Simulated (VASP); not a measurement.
VASP runs on MnAs (NiAs type) share one base input (PBE GGA, plane waves, VASP's PBE PAW potentials (set 64)) and change the settings named in each case.

### POSCAR
```
MnAs
3.7943990
  0.5000001318  -0.8660254233   0.0000000000
  0.5000001318   0.8660254233   0.0000000000
  0.0000000000   0.0000000000   1.5322584683
Mn As
2 2
Direct
  0.0000000000   0.0000000000   0.5000000000
  0.0000000000   0.0000000000   0.0000000000
  0.3333330000   0.6666670000   0.2500000000
  0.6666670000   0.3333330000   0.7500000000
```

**KPOINTS**
```
K-points
0
gamma
 8 8 5
0 0 0
```

### INCAR
```
SYSTEM = MnAs
PREC = Accurate
ENCUT = 400
EDIFF = 1E-6
NELM = 100
ALGO = Normal
LREAL = .FALSE.
LASPH = .TRUE.
ISMEAR = 1
SIGMA = 0.1
GGA = PE
LMAXMIX = 4
ISPIN = 2
MAGMOM = 3.6 3.6 0.0 0.0
LORBIT = 10
LWAVE = .FALSE.
LCHARG = .FALSE.
ISIF = 2
```

POTCAR, in this order: Mn_pv As (PBE.64 set). Program: vasp_std.

Q: The input is changed, and against the base run the pressure increases by 12.48 GPa; the cell moment goes up by 1.20 μB. Which change was made?
(A) LDAU = .TRUE., LDAUJ = 0 0, LDAUL = 2 -1, LDAUTYPE = 2, LDAUU = 8.0 0
(B) LDAU = .TRUE., LDAUJ = 0 0, LDAUL = 2 -1, LDAUTYPE = 2, LDAUU = 6.0 0
(C) LDAU = .TRUE., LDAUJ = 0 0, LDAUL = 2 -1, LDAUTYPE = 2, LDAUU = 2.0 0
(D) LDAU = .TRUE., LDAUJ = 0 0, LDAUL = 2 -1, LDAUTYPE = 2, LDAUU = 4.0 0

A: D, LDAU = .TRUE., LDAUJ = 0 0, LDAUL = 2 -1, LDAUTYPE = 2, LDAUU = 4.0 0

The moments were started parallel, and other spin orders were not tried in this run.

The compound is MnAs in the NiAs type structure. The cell was not relaxed at this level.
